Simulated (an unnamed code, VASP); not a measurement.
**TiO2 in two plane-wave programs**

One calculation is typed for both programs; each brings its own data sets. How far apart do they land? Of the first pair: The structure shown is frame 165 of the unnamed code's trajectory.

Method: plane waves, with VASP 6.6.1 beside it; PBEsol, in the unnamed code.

## Step 1: The starting structure

The cell holds 30 atoms: 10 Ti and 20 O. Its edges and angles: a = 7.169 Å, b = 7.169 Å, c = 7.169 Å, α = 90.0°, β = 90.0°, γ = 90.0°. Kind glass; density_g_cm3 3.6; melt_temperature_k 3200; route random start, relaxed, short melt, two cooling runs, relaxed.

## Step 2: unnamed code: dynamics, PBEsol

The unnamed code runs on its PAW soft_1 files.

One frame of this run of dynamics is then solved in both programs, so the motion causes no difference.

File input.yaml:

```yaml
crystal:
  lattice:
    - [7.1686561235, 0.0, 0.0]
    - [0.0, 7.1686561235, 0.0]
    - [0.0, 0.0, 7.1686561235]
  atoms:
    - { symbol: Ti, position: [0.92753173, 0.4708658, 0.98325654], spin: 0.6 }
    - { symbol: Ti, position: [0.55108209, 0.84983209, 0.51860278], spin: -0.6 }
    - { symbol: Ti, position: [0.34387742, 0.62128451, 0.87916367], spin: 0.6 }
    - { symbol: Ti, position: [0.06375226, 0.80183216, 0.54893594], spin: -0.6 }
    - { symbol: Ti, position: [0.52494051, 0.26380984, 0.71860373], spin: 0.6 }
    - { symbol: Ti, position: [0.36357888, 0.46431199, 0.41617786], spin: -0.6 }
    - { symbol: Ti, position: [0.80499216, 0.05756881, 0.14517644], spin: 0.6 }
    - { symbol: Ti, position: [0.76962152, 0.53795592, 0.33159534], spin: -0.6 }
    - { symbol: Ti, position: [0.29766625, -0.01790461, 0.18009554], spin: 0.6 }
    - { symbol: Ti, position: [1.02220456, 0.28581856, 0.59148157], spin: -0.6 }
    - { symbol: O, position: [0.96583193, 1.04604488, 0.57797918] }
    - { symbol: O, position: [0.42214621, 0.64275311, 0.61421805] }
    - { symbol: O, position: [0.04302982, 0.97982786, 0.16473925] }
    - { symbol: O, position: [0.10130337, 0.53700832, 0.42845185] }
    - { symbol: O, position: [0.58327669, 0.00504767, 0.71333635] }
    - { symbol: O, position: [0.34278531, 0.25395332, 0.23219066] }
    - { symbol: O, position: [0.40551966, 0.81142796, 0.02467324] }
    - { symbol: O, position: [0.83134438, 0.66336422, 0.1157528] }
    - { symbol: O, position: [0.61685997, 0.98556004, 0.28944072] }
    - { symbol: O, position: [0.17053824, 0.48453935, 0.01247361] }
    - { symbol: O, position: [0.54561677, 0.45256139, -0.11435086] }
    - { symbol: O, position: [0.28126234, 0.29900109, 0.63936279] }
    - { symbol: O, position: [0.84375452, 0.30926243, 0.18650957] }
    - { symbol: O, position: [0.11899162, 0.750717, 0.77622554] }
    - { symbol: O, position: [0.52341219, 0.61161003, 0.28813322] }
    - { symbol: O, position: [0.61502225, 0.34870148, 0.50065367] }
    - { symbol: O, position: [0.38659673, 0.18523458, 1.04822436] }
    - { symbol: O, position: [0.29156343, 0.90823411, 0.43453207] }
    - { symbol: O, position: [0.80193483, 0.73508841, 0.50192811] }
    - { symbol: O, position: [-0.11889286, 0.44157998, 0.73016628] }
magnetization:
  spin_polarized: true
kpoints:
  mp_grid: { grid: [1, 1, 1] }
scf:
  occupations: { method: fermi_dirac, width: 0.1 }
  n_extra_bands: 21
hamiltonian:
  xc: pbesol
  pseudopotentials: { kind: paw, paw: { folder: soft_1 }, xc_functional: pbe }
output:
  forces: true
basis:
  ecutwfc: 320
md:
  timestep: 1.5
  n_steps: 495
  ensemble: nvt_langevin
  temperature: 3200
  seed: 0
```

The run is started by

```bash
$ dft run input.yaml --threads 8 --pin off --max-ram 23552MiB --backend cpu --events-out ev --progress --plain --runs-dir out
```

Numbers of over 12 decimals in the logs are rounded to 6 here.

Log:

```text
Warning: md: disabling space-group detection — thermal motion breaks the input geometry's symmetry, so no spatial operation reduces the k-mesh or symmetrises the density; time reversal is kept, so that k and −k are solved as one point where they differ and the mesh holds both, and exact exchange and, on two spinor components, a DFT+U term hold to it where the run has them: on two components no moment then forms, and  [...]
Warning: basis.ecutwfc = 320 eV is below the records' recommended 420 eV, and the density's cutoff is lower with it unless basis.ecutrho_ratio is high enough to keep the records' density cutoff: compare with a run at a higher cutoff
scf.n_extra_bands = 21 over 120 filled bands (N_el = 240.0): the run solves 141 bands
Engine: dft, aarch64-unknown-linux-gnu
Pseudopotentials: kind: paw
Pseudopotential: Ti, paw, valence charge 12, recommended cutoff 420 eV (normal), soft_1/Ti.paw
Pseudopotential: O, paw, valence charge 6, recommended cutoff 420 eV (normal), soft_1/O.paw
Functional definition: PBEsol
  exchange = pbesol_x
  correlation = pbesol_c
Crystal: 30 atoms, lattice volume = 368.395 Å³
Basis set: ecut = 320 eV, 4801 PW (Γ), exchange–correlation on 90×90×90 points (8 copies of the dense FFT grid, shifted against one another)
Bands: 141, of which v1, the nominal top of the filled ones, is band 120 counted from 1 (119 counted from 0)
Symmetry: 1 space group operations
k-points: 1
Non-local potential: Ti, projectors of the file, l = 0: 3, l = 1: 2, l = 2: 3, l = 3: 1
Non-local potential: O, projectors of the file, l = 0: 2, l = 1: 2, l = 2: 1
PAW form: soft (Blöchl's): semilocal exchange-correlation on the pseudo side does not see the compensation charge
PAW frozen core: Ti, regenerated for the run's functional, and the local potential with it (the file was generated under x = pbe(κ = 0.804, μ = 0.219515), c = pbe(β = 0.066725))
PAW frozen core: O, regenerated for the run's functional, and the local potential with it (the file was generated under x = pbe(κ = 0.804, μ = 0.219515), c = pbe(β = 0.066725))
PAW one-centre angular grid: Ti, 590 points (default); XC on 64 Gauss nodes
PAW one-centre angular grid: O, 110 points (default); XC on 64 Gauss nodes
Initial density: superposition of atomic densities (chi_scale 0.1, normalization cell, long waves kept (reshape's long-wave potential 0.24 eV rms))
Starting moments: Σ|m| = 6 μB on 10 of 30 sites
Initial wavefunctions: pseudopotential atomic-orbital guess
Functional: x = pbesol(κ = 0.804, μ = 0.123457), c = pbesol(β = 0.046)
SCF iter   1: F=—  HF=-35982.747516 eV  |F-HF|=—  |Δ(HF+E_count)|=         —  Δρ=5.11e-2 (↑5.09e-2 ↓5.11e-2)  dr2=6.42e1  dr2_m=6.60e-1  M=-0.719 μB ∫|m|=2.925 μB  β_m=0.30  ethr=3.10e-3  ⟨swp⟩=4.0  Hψ=950  notcnv=0
Mixer restart at iter 1: flushing history
preconditioner: auto → Kerker (q_TF=auto, 2.540 Å⁻¹)  [metal: Δε(μ)=0.220 eV  Ē_g=10.291 eV  σ=0.100 eV  W_gap=0.44  n_scr=92 (ndim 8)  ℏωp=24.5 eV  f_vac=0.026  D(μ)=9.47/eV (n_scr^D=80)]
spin=Collinear: Kerker preconditioning applied to the charge; magnetization (m = ρ↑ − ρ↓) channel mixes plain (no charge-response kernel on spin).
SCF iter   2: F=—  HF=-35984.558672 eV  |F-HF|=—  |Δ(HF+E_count)|=    1.81e0  Δρ=2.87e-2 (↑2.87e-2 ↓2.86e-2)  dr2=1.30e1  dr2_m=5.45e-1  M=-0.263 μB ∫|m|=2.167 μB  β_m=0.37  ethr=3.10e-3  ⟨swp⟩=3.0  Hψ=572  notcnv=0
preconditioner: auto → Resta (q_TF=auto, 2.540 Å⁻¹)  ε∞=7.1  [insulator: Δε(μ)=0.359 eV  Ē_g=9.948 eV  σ=0.100 eV  W_gap=0.71  n_scr=92 (ndim 8)  ℏωp=24.5 eV  f_vac=0.026  D(μ)=3.57/eV (n_scr^D=18)  ε∞_Penn≈7.1]
spin=Collinear: Resta preconditioning applied to the charge; magnetization (m = ρ↑ − ρ↓) channel mixes plain (no charge-response kernel on spin).
SCF iter   3: F=—  HF=-35983.362904 eV  |F-HF|=—  |Δ(HF+E_count)|=    1.20e0  Δρ=1.80e-2 (↑1.77e-2 ↓1.80e-2)  dr2=6.43e0  dr2_m=2.19e-1  M=-0.143 μB ∫|m|=1.823 μB  β_m=0.51  ethr=3.10e-3  ⟨swp⟩=2.0  Hψ=490  notcnv=0
SCF iter   4: F=—  HF=-35982.517081 eV  |F-HF|=—  |Δ(HF+E_count)|=   8.46e-1  Δρ=5.73e-3 (↑5.73e-3 ↓5.61e-3)  dr2=1.04e0  dr2_m=1.10e-2  M=-0.016 μB ∫|m|=1.092 μB  β_m=0.58  ethr=2.68e-3  ⟨swp⟩=3.0  Hψ=667  notcnv=0
SCF iter   5: F=—  HF=-35982.472091 eV  |F-HF|=—  |Δ(HF+E_count)|=   4.50e-2  Δρ=3.45e-3 (↑3.45e-3 ↓3.41e-3)  dr2=2.60e-1  dr2_m=3.99e-3  M=0.019 μB ∫|m|=0.900 μB  β_m=0.71  ethr=4.33e-4  ⟨swp⟩=4.5  Hψ=468  notcnv=0
[...]
preconditioner: auto → Resta (q_TF=auto, 2.540 Å⁻¹)  ε∞=7.9  [insulator: Δε(μ)=0.416 eV  Ē_g=9.350 eV  σ=0.100 eV  W_gap=0.78  n_scr=92 (ndim 8)  ℏωp=24.5 eV  f_vac=0.090  D(μ)=4.56/eV (n_scr^D=18)  ε∞_Penn≈7.9]
spin=Collinear: Resta preconditioning applied to the charge; magnetization (m = ρ↑ − ρ↓) channel mixes plain (no charge-response kernel on spin).
SCF iter   2: F=—  HF=-35980.009750 eV  |F-HF|=—  |Δ(HF+E_count)|=   1.58e-4  Δρ=3.07e-4 (↑3.07e-4 ↓3.06e-4)  dr2=1.03e-3  dr2_m=3.81e-6  M=0.000 μB ∫|m|=0.001 μB  β_m=0.40  ethr=9.82e-7  ⟨swp⟩=2.0  Hψ=488  notcnv=0
SCF iter   3: F=—  HF=-35980.009944 eV  |F-HF|=—  |Δ(HF+E_count)|=   1.94e-4  Δρ=1.33e-4 (↑1.33e-4 ↓1.33e-4)  dr2=1.78e-4  dr2_m=3.21e-6  M=0.000 μB ∫|m|=0.001 μB  β_m=0.54  ethr=4.30e-7  ⟨swp⟩=2.0  Hψ=444  notcnv=0
SCF iter   4: F=—  HF=-35980.010225 eV  |F-HF|=—  |Δ(HF+E_count)|=   2.81e-4  Δρ=6.14e-5 (↑6.12e-5 ↓6.14e-5)  dr2=5.76e-5  dr2_m=1.45e-7  M=-0.000 μB ∫|m|=0.000 μB  β_m=0.57  ethr=7.40e-8  ⟨swp⟩=2.0  Hψ=454  notcnv=0
SCF iter   5: F=—  HF=-35980.010258 eV  |F-HF|=—  |Δ(HF+E_count)|=   3.27e-5  Δρ=2.91e-5 (↑2.89e-5 ↓2.91e-5)  dr2=1.90e-5  dr2_m=3.08e-9  M=-0.000 μB ∫|m|=0.000 μB  β_m=0.69  ethr=2.40e-8  ⟨swp⟩=2.0  Hψ=506  notcnv=0
[...]
the starting moments were not kept: the SCF closed with an absolute magnetisation of 3.0e-5 μB, where they sum to 6 μB in size (10 sites). That is at most 0.1 of that sum. Measured as dr2_m measures the in/out step, that magnetisation stands 1.4e-10 eV from none, at or under the dr2_threshold of 3.0e-8 eV: it is no larger than a step whose dr2_m would equal this threshold.
SCF 28 converged in 13 iterations: F = -35980.010263 eV  dr2 = 2.70e-8
  greatest PAW one-centre occupation: 0.999 electrons in one spin orbital (limit 2), on the Ti atom at site 9 (counted from 0), in its partial waves of l = 1
md step    27: t =    40.50 fs  T =  1371.5 K  F+E_penalty+E_count = -35980.01026267 eV  E_kin = 5.318463 eV  (13 SCF iters)
[...]
preconditioner: auto → Resta (q_TF=auto, 2.540 Å⁻¹)  ε∞=7.9  [insulator: Δε(μ)=0.390 eV  Ē_g=9.301 eV  σ=0.100 eV  W_gap=0.75  n_scr=92 (ndim 8)  ℏωp=24.5 eV  f_vac=0.090  D(μ)=4.93/eV (n_scr^D=26)  ε∞_Penn≈7.9]
spin=Collinear: Resta preconditioning applied to the charge; magnetization (m = ρ↑ − ρ↓) channel mixes plain (no charge-response kernel on spin).
[...]
SCF iter  14: F=-35980.005210 eV  HF=-35980.005210 eV  |F-HF|=1.83e-8  |Δ(HF+E_count)|=   1.21e-9  Δρ=8.29e-7 (↑8.29e-7 ↓8.14e-7)  dr2=1.98e-8  dr2_m=3.27e-13  M=-0.000 μB ∫|m|=0.000 μB  ethr=1.17e-11  ⟨swp⟩=3.0  Hψ=648  notcnv=0
the starting moments were not kept: the SCF closed with an absolute magnetisation of 1.7e-5 μB, where they sum to 6 μB in size (10 sites). That is at most 0.1 of that sum. Measured as dr2_m measures the in/out step, that magnetisation stands 5.3e-11 eV from none, at or under the dr2_threshold of 3.0e-8 eV: it is no larger than a step whose dr2_m would equal this threshold.
SCF 29 converged in 14 iterations: F = -35980.005210 eV  dr2 = 1.98e-8
md step    28: t =    42.00 fs  T =  1470.6 K  F+E_penalty+E_count = -35980.00521008 eV  E_kin = 5.702696 eV  (14 SCF iters)
SCF iter   1: F=—  HF=-35979.878852 eV  |F-HF|=—  |Δ(HF+E_count)|=         —  Δρ=4.61e-4 (↑4.61e-4 ↓4.58e-4)  dr2=1.71e-3  dr2_m=6.37e-5  M=-0.000 μB ∫|m|=0.003 μB  β_m=0.65  ethr=1.30e-5  ⟨swp⟩=4.0  Hψ=814  notcnv=0
preconditioner: auto → Resta (q_TF=auto, 2.540 Å⁻¹)  ε∞=8.0  [insulator: Δε(μ)=0.368 eV  Ē_g=9.263 eV  σ=0.100 eV  W_gap=0.72  n_scr=92 (ndim 8)  ℏωp=24.5 eV  f_vac=0.089  D(μ)=5.31/eV (n_scr^D=26)  ε∞_Penn≈8.0]
spin=Collinear: Resta preconditioning applied to the charge; magnetization (m = ρ↑ − ρ↓) channel mixes plain (no charge-response kernel on spin).
SCF iter   2: F=—  HF=-35979.879051 eV  |F-HF|=—  |Δ(HF+E_count)|=   1.99e-4  Δρ=2.36e-4 (↑2.36e-4 ↓2.36e-4)  dr2=5.79e-4  dr2_m=9.93e-6  M=-0.000 μB ∫|m|=0.001 μB  β_m=0.50  ethr=7.11e-7  ⟨swp⟩=2.0  Hψ=446  notcnv=0
SCF iter   3: F=—  HF=-35979.879413 eV  |F-HF|=—  |Δ(HF+E_count)|=   3.62e-4  Δρ=1.32e-4 (↑1.32e-4 ↓1.32e-4)  dr2=2.97e-4  dr2_m=3.43e-6  M=-0.000 μB ∫|m|=0.001 μB  β_m=0.53  ethr=2.41e-7  ⟨swp⟩=2.0  Hψ=444  notcnv=0
SCF iter   4: F=—  HF=-35979.879649 eV  |F-HF|=—  |Δ(HF+E_count)|=   2.36e-4  Δρ=7.08e-5 (↑7.08e-5 ↓7.07e-5)  dr2=1.01e-4  dr2_m=9.73e-8  M=-0.000 μB ∫|m|=0.000 μB  β_m=0.61  ethr=1.24e-7  ⟨swp⟩=2.0  Hψ=456  notcnv=0
SCF iter   5: F=—  HF=-35979.879703 eV  |F-HF|=—  |Δ(HF+E_count)|=   5.38e-5  Δρ=4.78e-5 (↑4.76e-5 ↓4.78e-5)  dr2=7.15e-5  dr2_m=2.36e-8  M=-0.000 μB ∫|m|=0.000 μB  β_m=0.72  ethr=4.22e-8  ⟨swp⟩=2.0  Hψ=458  notcnv=0
SCF iter   6: F=—  HF=-35979.879708 eV  |F-HF|=—  |Δ(HF+E_count)|=   5.24e-6  Δρ=2.00e-5 (↑1.99e-5 ↓2.00e-5)  dr2=7.72e-6  dr2_m=4.33e-9  M=-0.000 μB ∫|m|=0.000 μB  β_m=0.75  ethr=2.98e-8  ⟨swp⟩=2.0  Hψ=418  notcnv=0
SCF iter   7: F=—  HF=-35979.879707 eV  |F-HF|=—  |Δ(HF+E_count)|=   1.65e-6  Δρ=1.46e-5 (↑1.46e-5 ↓1.46e-5)  dr2=3.31e-6  dr2_m=5.43e-10  M=-0.000 μB ∫|m|=0.000 μB  β_m=0.66  ethr=3.22e-9  ⟨swp⟩=2.0  Hψ=456  notcnv=0
SCF iter   8: F=—  HF=-35979.879708 eV  |F-HF|=—  |Δ(HF+E_count)|=   1.55e-6  Δρ=4.90e-6 (↑4.87e-6 ↓4.90e-6)  dr2=5.06e-7  dr2_m=1.15e-10  M=-0.000 μB ∫|m|=0.000 μB  β_m=0.82  ethr=1.38e-9  ⟨swp⟩=2.0  Hψ=442  notcnv=0
SCF iter   9: F=—  HF=-35979.879709 eV  |F-HF|=—  |Δ(HF+E_count)|=   8
```

Run time: 13 min. Hardware: 8 threads of Arm Neoverse V2, shared host; peak memory 0.6 GiB.

[end of part 1 of 3]

[Lines on the potential files, build, host, timing and source positions are cut from VASP's logs without a mark.]

[Logs are printed without paths, hosts, clocks, repeated set-up lines and the standing remarks that a program may print on its own settings, such as how far it seeks lower states.]

[Hosts, paths, dates, database ids (printed as entryN), source tags and the programs' standing remarks are cut or masked in the printed files.]

[VASP runs that did not converge can be left out without a line of their own.]
